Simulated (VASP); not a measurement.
OSZICAR of a VASP run on MgF$_{2}$ (rutile):

OSZICAR:
```
       N       E                     dE             d eps       ncg     rms          rms(c)
DAV:   1     0.201087631860E+03    0.20109E+03   -0.18367E+04   992   0.150E+03
DAV:   2    -0.236953708535E+02   -0.22478E+03   -0.21529E+03  1288   0.333E+02
DAV:   3    -0.340563998539E+02   -0.10361E+02   -0.10325E+02  1112   0.743E+01
DAV:   4    -0.341263540921E+02   -0.69954E-01   -0.69928E-01  1096   0.709E+00
DAV:   5    -0.341267889965E+02   -0.43490E-03   -0.43488E-03  1096   0.561E-01    0.100E+01
DAV:   6    -0.314833833159E+02    0.26434E+01   -0.11236E+01  1100   0.256E+01    0.303E+00
DAV:   7    -0.315030993130E+02   -0.19716E-01   -0.11247E-01  1028   0.252E+00    0.190E+00
DAV:   8    -0.315326819721E+02   -0.29583E-01   -0.54331E-02  1092   0.272E+00    0.167E-01
DAV:   9    -0.315337018710E+02   -0.10199E-02   -0.32255E-03  1112   0.426E-01    0.734E-02
DAV:  10    -0.315339263830E+02   -0.22451E-03   -0.24055E-04  1068   0.135E-01    0.137E-02
DAV:  11    -0.315339275969E+02   -0.12139E-05   -0.29329E-05  1116   0.445E-02    0.791E-03
DAV:  12    -0.315339276249E+02   -0.28018E-07   -0.97494E-06  1052   0.254E-02
   1 F= -.32224046E+02 E0= -.32224046E+02  d E =-.322240E+02
```

Q: Which electronic solver shows in the log?

A: It is blocked Davidson (ALGO = Normal, or the opening steps of other solvers). The INCAR had ALGO = Normal.

Q: Can the final energy be trusted as converged?

A: The calculation finished and met its thresholds. It stopped with EDIFF = 1E-6, NELM = 100, NSW = 60 and EDIFFG = -0.02 after 1 ionic step (PBE GGA with D4 dispersion, plane waves, VASP's PBE PAW potentials (set 64)).

The compound is MgF2 in the rutile structure. It was relaxed first. The start is the result of an earlier pass.
